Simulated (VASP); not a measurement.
Here is the system:

```xyz
3
Lattice="1.9901 -3.4470 0.0000 1.9901 3.4470 0.0000 0.0000 0.0000 9.1673" Properties=species:S:1:pos:R:3 pbc="T T T"
Sn     0.0000     0.0000     0.0000
Se     1.9901     1.1490     1.6267
Se     1.9901    -1.1490     7.5406
```

These are revPBE GGA, VASP's PBE PAW potentials (set 64) (plane waves; VASP 6.6.1) values and carry that method's errors. Run with 520 eV cut-off, 7×7×3 Γ-centred mesh, Gaussian smearing of 0.050 eV, potentials Sn_d Se.

This is bulk layered 1T SnSe2 at a stretched volume, one point of an energy–volume curve. No dispersion correction is used.

Q: The ions and cell shape at fixed volume are relaxed. Give the cell that the relaxation ends in.

A: 
```xyz
3
Lattice="1.9522 -3.3812 0.0000 1.9522 3.3812 0.0000 0.0000 0.0000 9.5273" Properties=species:S:1:pos:R:3 pbc="T T T"
Sn     0.0000     0.0000     0.0000
Se     1.9522     1.1271     1.5968
Se     1.9522    -1.1271     7.9305
```

Q: How much energy does the relaxation gain?

A: The energy (σ→0) changes by -14.7 meV/atom, in 7 ionic steps.

The wide gap between the layers isn't that of the real crystal: revPBE lacks the dispersion forces that hold the layers together, and the volume was held fixed. The starting structure was generated.
